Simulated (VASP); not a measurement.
# MoSeS (n.A) in VASP: notebook

The runs below take MoSeS (n.A) through single point, with PBEsol.

Program: VASP 6.6.1. These are calculated values, not measurements. Logs are shortened: lines on timing, memory, paths and dates and some standing lists are left out, and cuts for length are marked.

## Step 1: The cell of the first run

The cell holds a sheet with vacuum, 3 atoms: a = 3.240 Å, b = 3.240 Å, c = 17.200 Å, α = 90.00°, β = 90.00°, γ = 120.00°.

## Step 2: Single point, PBEsol

The input, INCAR:

```
SYSTEM = MoSeS
PREC = Accurate
ENCUT = 400
EDIFF = 1E-6
ISMEAR = 0
SIGMA = 0.03
LREAL = .FALSE.
LASPH = .TRUE.
NELM = 120
ALGO = Normal
ISIF = 2
LWAVE = .FALSE.
LCHARG = .FALSE.
LDIPOL = .TRUE.
IDIPOL = 3
DIPOL = 0.5 0.5 0.499
GGA = PS
NBANDS = 20
GGA_COMPAT = .FALSE.
NELMDL = -8
```

The input, KPOINTS:

```
Automatic mesh
0
G
  12 12 1
  0 0 0
```

The input, POSCAR:

```
MoSeS
1.0
    3.2400000000      0.0000000000      0.0000000000
   -1.6200000000      2.8059223083      0.0000000000
    0.0000000000      0.0000000000     17.2000000000
S Mo Se
1 1 1
Direct
    0.6666670000      0.3333330000      0.4069767442
    0.3333330000      0.6666670000      0.4959302326
    0.6666670000      0.3333330000      0.5930232558
```

Potentials or basis: VASP PAW PBE potentials, release 64 (S, Mo_sv, Se).

The run is started by

```
$ cat potpaw_PBE.64/S/POTCAR potpaw_PBE.64/Mo_sv/POTCAR potpaw_PBE.64/Se/POTCAR > POTCAR
$ mpirun -np 1 vasp_std > vasp.out
```

OUTCAR:

```text
SYSTEM = MoSeS
   PREC = Accurate
   ENCUT = 400
   EDIFF = 1E-6
   ISMEAR = 0
   LREAL = .FALSE.
   LASPH = .TRUE.
   NELM = 120
   ISIF = 2
   GGA = PS
   NELMDL = -8

 ion  position               nearest neighbor table
   1  0.667  0.333  0.407-   2 2.42   2 2.42   2 2.42
   2  0.333  0.667  0.496-   1 2.42   1 2.42   1 2.42   3 2.51   3 2.51   3 2.51
   3  0.667  0.333  0.593-   2 2.51   2 2.51   2 2.51

  LATTYP: Found a hexagonal cell.
 ALAT       =     3.2400000000
 C/A-ratio  =     5.3086419753

  Lattice vectors:

 A1 = (   3.2400000000,   0.0000000000,   0.0000000000)
 A2 = (  -1.6200000000,   2.8059223083,   0.0000000000)
 A3 = (   0.0000000000,   0.0000000000,  17.2000000000)

Analysis of symmetry for initial positions (statically):
=====================================================================
 Subroutine PRICEL returns:
 Original cell was already a primitive cell.

 Routine SETGRP: Setting up the symmetry group for a
 hexagonal supercell.

 Subroutine GETGRP returns: Found  6 space group operations
 (whereof  6 operations were pure point group operations)
 out of a pool of 24 trial point group operations.

The static configuration has the point symmetry C_3v.

Analysis of symmetry for dynamics (positions and initial velocities):
=====================================================================
 Subroutine PRICEL returns:
 Original cell was already a primitive cell.

 Routine SETGRP: Setting up the symmetry group for a
 hexagonal supercell.

 Subroutine GETGRP returns: Found  6 space group operations
 (whereof  6 operations were pure point group operations)
 out of a pool of 24 trial point group operations.

The dynamic configuration has the point symmetry C_3v.

 Subroutine INISYM returns: Found  6 space group operations
 (whereof  6 operations are pure point group operations),
 and found     1 'primitive' translations

----------------------------------------------------------------------------------------

                                     Primitive cell

  volume of cell :     156.3684

  direct lattice vectors                    reciprocal lattice vectors
     3.240000000  0.000000000  0.000000000     0.308641975  0.178194528  0.000000000
    -1.620000000  2.805922308  0.000000000     0.000000000  0.356389055  0.000000000
     0.000000000  0.000000000 17.200000000     0.000000000  0.000000000  0.058139535

  length of vectors
     3.240000000  3.240000000 17.200000000     0.356389055  0.356389055  0.058139535

  position of ions in fractional coordinates (direct lattice)
     0.666667000  0.333333000  0.406976744
     0.333333000  0.666667000  0.495930233
     0.666667000  0.333333000  0.593023256

  ion indices of the primitive-cell ions
   primitive index   ion index
                 1           1
                 2           2
                 3           3

----------------------------------------------------------------------------------------

 KPOINTS: Automatic mesh

Automatic generation of k-mesh.
 Grid dimensions read from file:
 generate k-points for:   12   12    1

 Generating k-lattice:

  Cartesian coordinates                     Fractional coordinates (reciprocal lattice)
     0.025720165  0.014849544  0.000000000     0.083333333  0.000000000  0.000000000
     0.000000000  0.029699088  0.000000000     0.000000000  0.083333333  0.000000000
     0.000000000  0.000000000  0.058139535     0.000000000  0.000000000  1.000000000

  Length of vectors
     0.029699088  0.029699088  0.058139535

  Shift w.r.t. Gamma in fractional coordinates (k-lattice)
     0.000000000  0.000000000  0.000000000

 Subroutine IBZKPT returns following result:
 ===========================================

 Found     19 irreducible k-points:

 Following reciprocal coordinates:
            Coordinates               Weight
  0.000000  0.000000  0.000000      1.000000
  0.083333  0.000000  0.000000      6.000000
  0.166667  0.000000  0.000000      6.000000
  0.250000  0.000000  0.000000      6.000000
  0.333333  0.000000  0.000000      6.000000
  0.416667  0.000000  0.000000      6.000000
[... 11 lines left out ...]
  0.333333  0.250000  0.000000     12.000000
  0.333333  0.333333  0.000000      2.000000
   k-points           NKPTS =     19   k-points in BZ     NKDIM =     19   number of bands    NBANDS=     20
   number of dos      NEDOS =    301   number of ions     NIONS =      3
   total plane-waves  NPLWV =  64512
   dimension x,y,z NGX =    24 NGY =   24 NGZ =  112
   dimension x,y,z NGXF=    48 NGYF=   48 NGZF=  224
   ions per type =               1   1   1
   NGX,Y,Z   is equivalent  to a cutoff of  12.31, 12.31, 10.83 a.u.
   NGXF,Y,Z  is equivalent  to a cutoff of  24.63, 24.63, 21.65 a.u.
 SYSTEM =  MoSeS
   PREC   = accura    normal or accurate (medium, high low for compatibility)
   ISTART =      0    job   : 0-new  1-cont  2-samecut
   ICHARG =      2    charge: 1-file 2-atom 10-const
   ISPIN  =      1    spin polarized calculation?
   LNONCOLLINEAR =      F non collinear calculations
   LSORBIT =      F    spin-orbit coupling
   LASPH  =      T    aspherical Exc in radial PAW
   ENCUT  =  400.0 eV  29.40 Ry    5.42 a.u.   5.28  5.28 28.05*2*pi/ulx,y,z
   NELM   =    120;   NELMIN=  2; NELMDL= -8     # of ELM steps
   EDIFF  = 0.1E-05   stopping-criterion for ELM
   LREAL  =      F    real-space projection
   EDIFFG = 0.1E-04   stopping-criterion for IOM
   NSW    =      0    number of steps for IOM
   IBRION =     -1    ionic relax: 0-MD 1-quasi-New 2-CG
   NFREE  =      0    steps in history (QN), initial steepest desc. (CG)
   ISIF   =      2    stress and relaxation
   ISYM   =      2    0-nonsym 1-usesym 2-fastsym
   POTIM  = 0.5000    time-step for ionic-motion
   TEBEG  =    0.0;   TEEND  =   0.0 temperature during run
   PSTRESS=    0.0 pullay stress
   NELECT =      26.0000    total number of electrons
   NUPDOWN=      -1.0000    fix difference up-down
   EMIN   =  10.00;   EMAX   =-10.00  energy-range for DOS
   EFERMI =   0.00;   METHOD = LEGACY
   ISMEAR =     0;   SIGMA  =   0.03  broadening in eV -4-tet -1-fermi 0-gaus
   EFERMI_NEDOS =   21; number of points for ismear=-14 and -15
   IALGO  =     38    algorithm
   IMIX   =      4    mixing-type and parameters
     AMIX     =   0.40;   BMIX     =  1.00
     AMIX_MAG =   1.60;   BMIX_MAG =  1.00
  volume/ion in A,a.u.               =      52.12       351.74
  Fermi-wavevector in a.u.,A,eV,Ry     =   0.900222  1.701173 11.026155  0.810399
  Thomas-Fermi vector in A             =   2.023153
   LORBIT       =      0    0 simple, 1 ext, 2 COOP (PROOUT), +10 PAW based schemes
   GGA     = PS    functional components
   LHFCALC =     F    Hartree Fock is set to
   AEXX    =    0.0000 exact exchange contribution
   IVDW    =     0    specifies the selected vdW correction
   LEPSILON=     F    determine dielectric tensor
   LRPA    =     F    only Hartree local field effects (RPA)
 non-spin polarized calculation
 Gauss-broadening in eV      SIGMA  =   0.03
  energy-cutoff  :      400.00
  volume of cell :      156.37
 maximum number of plane-waves:      2861
 NGX is ok and might be reduce to    24
   NGX = 11   NGY = 11   NGZ = 57

 dipolmoment           0.000000      0.000000      0.000004 electrons x Angstroem

 number of electron      26.0000004 magnetization

 dipolmoment           0.000000      0.000000     -0.033510 electrons x Angstroem

 Free energy of the ion-electron system (eV)
  ---------------------------------------------------
  ext. energy  EPLUGINS =         0.00000000
  ---------------------------------------------------
  free energy    TOTEN  =       -22.46522120 eV

  energy without entropy =      -22.46522120  energy(sigma->0) =      -22.46522120

 E-fermi :  -1.1930     XC(G=0):  -4.5276

 val. band max:       -1.3326946419   @ k =   0.0000   0.0000   0.0000
 cond. band min:       0.2392663367   @ k =   0.3333   0.3333   0.0000
 fundamental gap:      1.5719609786
 Fermi energy:        -1.1930172393

 k-point     1 :       0.0000    0.0000    0.0000
  band No.  band energies     occupation
      1     -62.0276      2.00000
      2     -36.2206      2.00000
      3     -36.0212      2.00000
      4     -36.0212      2.00000
      5     -15.5964      2.00000
      6     -14.2081      2.00000
[... 12 lines left out ...]
     19       4.4140      0.00000
     20       4.6486      0.00000

 k-point     2 :       0.0833    0.0000    0.0000
  band No.  band energies     occupation
      1     -62.0256      2.00000
      2     -36.2162      2.00000
      3     -36.0432      2.00000
      4     -36.0264      2.00000
      5     -15.4971      2.00000
      6     -14.1603      2.00000
[... 12 lines left out ...]
     19       4.5624      0.00000
     20       5.0201      0.00000

 k-point     3 :       0.1667    0.0000    0.0000
  band No.  band energies     occupation
      1     -62.0201      2.00000
      2     -36.2043      2.00000
      3     -36.1023      2.00000
      4     -36.0399      2.00000
      5     -15.2135      2.00000
      6     -14.0243      2.00000
[... 12 lines left out ...]
     19       4.9477      0.00000
     20       5.6125      0.00000

 k-point     4 :       0.2500    0.0000    0.0000
  band No.  band energies     occupation
      1     -62.0125      2.00000
      2     -36.1878      2.00000
      3     -36.1817      2.00000
      4     -36.0583      2.00000
      5     -14.7906      2.00000
      6     -13.8236      2.00000
[... 12 lines left out ...]
     19       5.5248      0.00000
     20       6.1542      0.00000

 k-point     5 :       0.3333    0.0000    0.0000
  band No.  band energies     occupation
      1     -62.0049      2.00000
      2     -36.2603      2.00000
      3     -36.1714      2.00000
      4     -36.0767      2.00000
      5     -14.3123      2.00000
      6     -13.6005      2.00000
[... 12 lines left out ...]
     19       6.1028      0.00000
     20       6.2594      0.00000

 k-point     6 :       0.4167    0.0000    0.0000
  band No.  band energies     occupation
      1     -61.9994      2.00000
      2     -36.3171      2.00000
      3     -36.1593      2.00000
      4     -36.0901      2.00000
      5     -13.9134      2.00000
      6     -13.4153      2.00000
[... 12 lines left out ...]
     19       6.1829      0.00000
     20       6.3382      0.00000

 k-point     7 :       0.5000    0.0000    0.0000
  band No.  band energies     occupation
      1     -61.9973      2.00000
      2     -36.3379      2.00000
      3     -36.1549      2.00000
      4     -36.0950      2.00000
      5     -13.7549      2.00000
      6     -13.3397      2.00000
[... 12 lines left out ...]
     19       6.3559      0.00000
     20       6.5863      0.00000
[... 162 lines left out ...]
 k-point    15 :       0.3333    0.1667    0.0000
  band No.  band energies     occupation
      1     -61.9973      2.00000
      2     -36.2983      2.00000
      3     -36.1550      2.00000
      4     -36.1355      2.00000
      5     -13.7760      2.00000
      6     -13.3328      2.00000
[... 12 lines left out ...]
     19       6.8058      0.00000
     20       7.3028      0.00000

 k-point    16 :       0.4167    0.1667    0.0000
  band No.  band energies     occupation
      1     -61.9956      2.00000
      2     -36.3121      2.00000
      3     -36.1511      2.00000
      4     -36.1439      2.00000
      5     -13.6381      2.00000
      6     -13.2621      2.00000
[... 12 lines left out ...]
     19       7.3440      0.00000
     20       7.7455      0.00000

 k-point    17 :       0.2500    0.2500    0.0000
  band No.  band energies     occupation
      1     -61.9973      2.00000
      2     -36.2798      2.00000
      3     -36.1550      2.00000
      4     -36.1546      2.00000
      5     -13.7830      2.00000
      6     -13.3304      2.00000
[... 12 lines left out ...]
     19       6.7108      0.00000
     20       7.1557      0.00000

 k-point    18 :       0.3333    0.2500    0.0000
  band No.  band energies     occupation
      1     -61.9946      2.00000
      2     -36.2838      2.00000
      3     -36.1860      2.00000
      4     -36.1490      2.00000
      5     -13.5702      2.00000
      6     -13.2155      2.00000
[... 12 lines left out ...]
     19       6.5654      0.00000
     20       7.7219      0.00000

 k-point    19 :       0.3333    0.3333    0.0000
  band No.  band energies     occupation
      1     -61.9935      2.00000
      2     -36.2608      2.00000
      3     -36.2221      2.00000
      4     -36.1466      2.00000
      5     -13.4942      2.00000
      6     -13.1690      2.00000
[... 12 lines left out ...]
     19       5.8779      0.00000
     20       8.0920      0.00000

------------------------ aborting loop because EDIFF is reached ----------------------------------------

 vacuum level on the upper side and lower side of the slab       (xc-potential included)        -0.336         0.247

  FORCE on cell =-STRESS in cart. coord.  units (eV):
  Direction    XX          YY          ZZ          XY          YZ          ZX
  --------------------------------------------------------------------------------------
  -------------------------------------------------------------------------------------
  Total       -1.0589152     -1.0589152     -0.1180509     -0.0000000      0.0000000      0.0000000
  in kB      -10.8498236    -10.8498236     -1.2095695     -0.0000000      0.0000000      0.0000000
  external PRESSURE =      -7.6364056 kB  Pullay stress =       0.0000000 kB

 VOLUME and BASIS-vectors are now :
 -----------------------------------------------------------------------------
  energy-cutoff  :      400.00
  volume of cell :      156.37
      direct lattice vectors                 reciprocal lattice vectors
     3.240000000  0.000000000  0.000000000     0.308641975  0.178194528  0.000000000
    -1.620000000  2.805922308  0.000000000     0.000000000  0.356389055  0.000000000
     0.000000000  0.000000000 17.200000000     0.000000000  0.000000000  0.058139535

 POSITION                                       TOTAL-FORCE (eV/Angst)
 -----------------------------------------------------------------------------------
      1.62000      0.93531      7.00000        -0.000000      0.000000      0.261651
     -0.00000      1.87062      8.53000         0.000000     -0.000000     -0.499028
      1.62000      0.93531     10.20000         0.000000      0.000000      0.237377
 -----------------------------------------------------------------------------------
    total drift:                                0.001677     -0.000968     -0.000634

  FREE ENERGIE OF THE ION-ELECTRON SYSTEM (eV)
  ---------------------------------------------------
  free  energy   TOTEN  =       -22.4652212014 eV

  energy  without entropy=      -22.4652212014  energy(sigma->0) =      -22.46522120

 vacuum level on the upper side and lower side of the slab         4.026         4.692
```

It took 69 s on 1 thread of Intel Xeon 6975P-C, shared host; peak memory 0.25 GiB.

What came out:

```yaml
Free_energy: -22.4652 eV
Largest_force: 0.499 eV/Å
Band_gap_on_the_k_mesh: 1.57 eV, indirect (least direct gap 1.58 eV)
```

Forces in eV/Å, atoms in the order of the input:
```
S    0.000  0.000  0.262
Mo   0.000  0.000 -0.499
Se   0.000  0.000  0.237
```

Levels at points of the mesh, in eV from the valence-band top:
```
           k point  band 11  band 12  band 13  band 14  band 15  band 16
(0.00, 0.00, 0.00)    -1.26    -1.26     0.00     2.83     2.83     3.26
(0.50, 0.00, 0.00)    -1.82    -0.77    -0.63     2.11     2.56     3.76
```

Caveat: the PAW data sets were made with another functional, which shifts forces and pressure a little.

## Step 3: Single point, PBEsol

This run uses another cell than the first one, of 89.44 Å³/atom, 1.716 times its volume.

The input, INCAR:

```
ALGO = Normal ; DIPOL = 0.5 0.5 0.284
EDIFF = 1E-6 ; ENCUT = 400
GGA = PS ; GGA_COMPAT = F
IDIPOL = 3 ; ISIF = 2
ISMEAR = 0 ; LASPH = T
LCHARG = F ; LDIPOL = T
LREAL = F ; LWAVE = F
NBANDS = 20 ; NELM = 120
NELMDL = -8 ; PREC = Accurate
SIGMA = 0.03
```

The input, KPOINTS:

```
k-points
0
Gamma
  12 12 1
```

The input, POSCAR:

```
MoSeS
1.0
    3.2029169831      0.0000000000      0.0000000000
   -1.6014584915      2.7738074735      0.0000000000
    0.0000000000      0.0000000000     30.1999999990
S Mo Se
1 1 1
Direct
    0.6666666667      0.3333333333      0.2316096673
    0.3333333333      0.6666666667      0.2820905322
    0.6666666667      0.3333333333      0.3382865555
```

Potentials or basis: VASP PAW PBE potentials, release 64 (S, Mo_sv, Se).

The run is started by

```
$ cat potpaw_PBE.64/S/POTCAR potpaw_PBE.64/Mo_sv/POTCAR potpaw_PBE.64/Se/POTCAR > POTCAR
$ mpirun -np 1 vasp_std > vasp.out
```

Wall time 1.8 min (1 thread of Intel Xeon 6975P-C, shared host); peak memory 0.34 GiB.

It converged, with:

```yaml
Free_energy: -22.4803 eV
Largest_force: 0.054 eV/Å
Band_gap_on_the_k_mesh: 1.70 eV, direct
```

Forces in eV/Å, atoms in the order of the input:
```
S    0.000  0.000 -0.008
Mo   0.000  0.000 -0.046
Se   0.000  0.000  0.054
```

Levels at points of the mesh, in eV from the valence-band top:
```
           k point  band 9  band 10  band 11  band 12  band 13  band 14  band 15  band 16  band 17  band 18
(0.00, 0.00, 0.00)   -2.46    -1.99    -1.16    -1.16    -0.08     2.96     2.96     3.33     3.33     4.87
(0.50, 0.00, 0.00)   -3.99    -3.00    -1.93    -0.66    -0.65     2.24     2.65     3.80     4.36     5.89
```

Caveat: the PAW data sets were made with another functional, which shifts forces and pressure a little.
